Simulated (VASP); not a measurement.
Method: r2SCAN meta-GGA, VASP's PBE PAW potentials (set 64) (plane waves; VASP).

A VASP calculation is set up with these files.

**KPOINTS**
```
Automatic mesh
0
Gamma
17 17 17
0 0 0
```

File POSCAR:
```
Nb
1
    0.0000000000     2.1042173017     2.1042173017
    2.1042173017    -0.0000000000     2.1042173017
    2.1042173017     2.1042173017    -0.0000000000
Nb
1
Direct
  0.0000000000   0.0000000000   0.0000000000
```

**INCAR**
```
ALGO = Normal
EDIFF = 1E-7
ENCUT = 400
ISIF = 2
ISMEAR = -5
LASPH = .True.
LCHARG = .False.
LMAXMIX = 4
LMIXTAU = .True.
LORBIT = 11
LREAL = .False.
LWAVE = .False.
METAGGA = R2SCAN
NEDOS = 601
NELM = 100
PREC = Accurate
SYSTEM = Nb
```

### KPOINTS_OPT
```
k-points along high-symmetry lines
10
Line-mode
Reciprocal
  0.000000   0.000000   0.000000 ! GAMMA
  0.500000   0.000000   0.500000 ! X

  0.500000   0.000000   0.500000 ! X
  0.625000   0.250000   0.625000 ! U

  0.375000   0.375000   0.750000 ! K
  0.000000   0.000000   0.000000 ! GAMMA

  0.000000   0.000000   0.000000 ! GAMMA
  0.500000   0.500000   0.500000 ! L

  0.500000   0.500000   0.500000 ! L
  0.500000   0.250000   0.750000 ! W

  0.500000   0.250000   0.750000 ! W
  0.500000   0.000000   0.500000 ! X
```

POTCAR, in this order: Nb_sv (PBE.64 set). Program: vasp_std.

Task: What will the output report for the number of irreducible k-points (NKPTS), number of bands (NBANDS), largest plane-wave count, number of space-group operations, FFT grid (NGX, NGY, NGZ)?

Result: 
```yaml
number of irreducible k-points (NKPTS): 165
number of bands (NBANDS): 10
largest_plane_wave_count: 347
number_of_space_group_operations: 48
FFT grid (NGX, NGY, NGZ): 20 × 20 × 20
```

The structure comes from a measured Nb entry (Fm-3m) of the Crystallography Open Database, whose conditions weren't checked. This fcc cell isn't niobium's stable phase, which is bcc. It was relaxed first.
